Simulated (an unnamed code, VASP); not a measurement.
# Sb2O3 (antimony oxide glass): VASP beside the unnamed code, part 3 of 3

Aim: how closely do two programs agree when they are given the same cell, functional and k mesh? Of the first pair: The structure shown is the start of the unnamed-code relaxation below; VASP solves that cell, so the two are compared at the walk's first step.

VASP 6.6.1 and the unnamed code.

So far. Step 3 (VASP: single point, PBE, start cell, pair 1): The run ends at a pressure of 2.40 GPa, with forces up to 2.8 eV/Å. Step 6 (VASP: single point, PBE, pair 2): The run ends at a pressure of 1.00 GPa, with forces up to 9.2 eV/Å.

**9. VASP: single point, PBE, pair 3**

Level of this step: PBE; plane waves and PAW (Sb, O) (VASP).

The same cell, functional, mesh and smearing now go to VASP, with its own data sets.

INCAR reads:

```
SYSTEM = Sb2O3
PREC = Accurate
ENCUT = 520
EDIFF = 1E-06
NELM = 120
ISMEAR = -1
SIGMA = 0.05
LREAL = Auto
ALGO = Normal
GGA = PE
NBANDS = 176
LORBIT = 11
LWAVE = .FALSE.
LCHARG = .FALSE.
ISIF = 2
LASPH = .TRUE.
GGA_COMPAT = .FALSE.
EFERMI = MIDGAP
NCORE = 2
```

POSCAR reads:

```
Sb2O3
1.0
    9.8599000000      0.0000000000      0.0000000000
    0.0000000000      9.8599000000      0.0000000000
    0.0000000000      0.0000000000      9.8599000000
Sb O
20 30
Direct
    0.2766052394      0.2868893194      0.9438635280
    0.4296392458      0.8327569245      0.1235915172
    0.3515248633      0.9488432946      0.7229992191
    0.1849714500      0.4378949077      0.4959786610
    0.4666883031      0.3605817503      0.6429476972
    0.7767725839      0.4322051948      0.8514995081
    0.6154626315      0.1715737482      0.0121096563
    0.9579711762      0.2742319902      0.1462692319
    0.8040243816      0.5444274283      0.5272467266
    0.7284353797      0.8165498636      0.8107587298
    0.3830261970      0.0689459325      0.3727725433
    0.0212781063      0.0982971430      0.8204849948
    0.2142516658      0.6015476830      0.8825545898
    0.0889765616      0.7614884532      0.5924096593
    0.6447834157      0.9171695453      0.4414852078
    0.8264586862      0.8942585625      0.1069382042
    0.7068124423      0.5625107760      0.2221320703
    0.1352853477      0.7259505674      0.2309354050
    0.8765808984      0.2343025791      0.5418006268
    0.4186350774      0.4402580148      0.1944441627
    0.1845251980      0.9225448534      0.5861621315
    0.5299648069      0.7088915709      0.2342924370
    0.5915475816      0.9925151371      0.9241168775
    0.6074098115      0.3012910881      0.8213267883
    0.7126745707      0.7447337194      0.0074037262
    0.2739581537      0.8732948610      0.2683191513
    0.0040061258      0.8171888153      0.0847574519
    0.3899431029      0.4939806692      0.9248268238
    0.0026977961      0.7883852777      0.4178541365
    0.3457540137      0.7681315226      0.7859004655
    0.8972301950      0.2485217903      0.8684266575
    0.5750768263      0.4720940375      0.3515755738
    0.5581598191      0.0127486080      0.2795667299
    0.0115315571      0.4515867301      0.5809389548
    0.8308603536      0.4168703537      0.0889968458
    0.4757350480      0.2220306494      0.5065467195
    0.3897706873      0.2511181655      0.1164616274
    0.7452205398      0.3799734277      0.6454020832
    0.4543758050      0.9595026319      0.5395085143
    0.7569346545      0.6178054544      0.6928974939
    0.8994208866      0.9187212852      0.8135579468
    0.8499173420      0.0955689206      0.0804572054
    0.5929573322      0.4769318147      0.0785707766
    0.2521425167      0.3326707167      0.6597835678
    0.7365997627      0.0753658759      0.4961510766
    0.2589377174      0.7286280794      0.0471607217
    0.2283187456      0.6206756661      0.5476830394
    0.8728688932      0.3454396089      0.3832290388
    0.1373340500      0.1260256189      0.9847767219
    0.1401332671      0.4086248339      0.0340368564
```

KPOINTS reads:

```
Automatic mesh
0
Gamma
1 1 1
0 0 0
```

The projector-augmented-wave data sets are Sb and O (PBE family, release 64).

The run is started by

```
mpirun -np 8 vasp_gam
```

Output:

```text
[... set-up lines as in an earlier step ...]
 entering main loop
       N       E                     dE             d eps       ncg     rms          rms(c)
DAV:   1     0.320504450164E+04    0.32050E+04   -0.13660E+05   360   0.147E+03
DAV:   2     0.862706922192E+02   -0.31188E+04   -0.29952E+04   472   0.319E+02
DAV:   3    -0.330586730590E+03   -0.41686E+03   -0.41123E+03   408   0.141E+02
DAV:   4    -0.343970126985E+03   -0.13383E+02   -0.13235E+02   424   0.261E+01
[...]
DAV:  16    -0.281758857754E+03   -0.38066E-04   -0.63395E-05   384   0.229E-02    0.138E-02
DAV:  17    -0.281758861593E+03   -0.38384E-05   -0.21085E-05   496   0.149E-02    0.702E-03
DAV:  18    -0.281758862503E+03   -0.91036E-06   -0.57744E-06   392   0.729E-03
   1 F= -.28175886E+03 E0= -.28175886E+03  d E =-.148293E-06
```

Parts of OUTCAR (step 9):

```text
  Total        2.1409238      9.6962946      2.5098105     -1.3690760      0.0062731     -0.2849779
  in kB        3.5784443     16.2068590      4.1950196     -2.2883402      0.0104851     -0.4763260
  external PRESSURE =       7.9934410 kB  Pullay stress =       0.0000000 kB

 POSITION                                       TOTAL-FORCE (eV/Angst)
 -----------------------------------------------------------------------------------
      2.72730      2.82870      9.30640        -0.007861      0.044208     -0.264847
      4.23620      8.21090      1.21860        -0.132407      0.690857     -1.070920
      3.46600      9.35550      7.12870        -1.134464      0.486204     -0.441911
      1.82380      4.31760      4.89030         0.179554     -0.969232     -0.781186
      4.60150      3.55530      6.33940         0.240268      0.218437      0.253382
      7.65890      4.26150      8.39570        -0.269054     -1.366949      0.755916
      6.06840      1.69170      0.11940         0.457737     -0.353178     -1.190692
      9.44550      2.70390      1.44220         0.650958      0.296557     -0.448185
      7.92760      5.36800      5.19860         1.703445     -1.372761     -2.802483
      7.18230      8.05110      7.99400        -1.789075      0.195516     -0.119814
      3.77660      0.67980      3.67550        -0.879254      1.256883      0.975433
      0.20980      0.96920      8.08990        -0.069228     -0.233212     -0.152421
      2.11250      5.93120      8.70190         2.454013      0.447025      1.224292
      0.87730      7.50820      5.84110        -2.629822     -2.178633      1.043957
[...]
-----------------------------------------------------------------------------------
    total drift:                               -0.000755      0.012206     -0.006165

  FREE ENERGIE OF THE ION-ELECTRON SYSTEM (eV)
  ---------------------------------------------------
  free  energy   TOTEN  =      -281.7588625031 eV

  energy  without entropy=     -281.7588623549  energy(sigma->0) =     -281.75886243

[... 2 parts as in an earlier step ...]

[... 1 further part left out ...]
[key lines of the parts left out:]
E-fermi :   4.5144
```

The run ends at a pressure of 0.80 GPa, with forces up to 4.4 eV/Å.

**10. Comparison**

What differs besides the data sets and the points named for the pairs above, as far as they apply: the data sets hold 480 valence electrons in the unnamed code (on its default PAW (the set named soft_2) files) and 280 in VASP. Total energies have different zeros and are not compared.

Forces on 7 of the 50 atoms, those with the largest forces and the largest differences (eV/Å; atoms numbered as in POSCAR):

| atom | unnamed code x, y, z | VASP x, y, z |
| --- | --- | --- |
| Sb9 | 1.590, -1.292, -2.592 | 1.703, -1.373, -2.802 |
| Sb13 | 2.493, 0.428, 1.250 | 2.454, 0.447, 1.224 |
| Sb14 | -2.512, -2.023, 0.909 | -2.630, -2.179, 1.044 |
| Sb16 | -0.610, -0.495, 2.459 | -0.727, -0.469, 2.542 |
| O21 | 2.787, 3.031, 0.564 | 2.906, 3.137, 0.570 |
| O38 | 1.289, -1.059, -2.657 | 1.261, -1.057, -2.610 |
| O40 | -0.465, 2.567, 3.348 | -0.506, 2.564, 3.550 |

The forces differ by 71 meV/Å r.m.s., which is 6.6 % of the r.m.s. force of 1.065 eV/Å (both taken over all components).

**11. What came out**

```yaml
r_m_s_force_difference_single_point_pbe_start_cell_pair_1: 6.6 % of the r.m.s. force
r_m_s_force_difference_single_point_pbe_pair_2: 6.0 % of the r.m.s. force
r_m_s_force_difference_single_point_pbe_pair_3: 6.6 % of the r.m.s. force
```

In words: The r.m.s. force difference is 6.6 % of the r.m.s. force (single point, PBE, pair 3), beyond the 3 % picked in this series as the mark of a large difference. The data sets hold unlike numbers of valence electrons (480 in the unnamed code and 280 in VASP), so part of the differences may come from the potentials. What causes the difference of the single point, PBE, start cell, pair 1 pair stays open here. What causes the difference of the single point, PBE, pair 2 pair stays open here; the unnamed code's own log doubts the convergence of this run. What causes the difference of the single point, PBE, pair 3 pair stays open here; the unnamed code's own log doubts the convergence of this run. 2 further pairs of this series are not shown here. How closely two codes agree says nothing of how well the functional describes the real material.

[Lines on the potential files, build, host, timing and source positions are cut from VASP's logs without a mark.]

[Logs are printed without paths, hosts, clocks, repeated set-up lines and the standing remarks that a program may print on its own settings, such as how far it seeks lower states.]

[Hosts, paths, dates, database ids (printed as entryN), source tags and the programs' standing remarks are cut or masked in the printed files.]

[VASP runs that did not converge can be left out without a line of their own.]
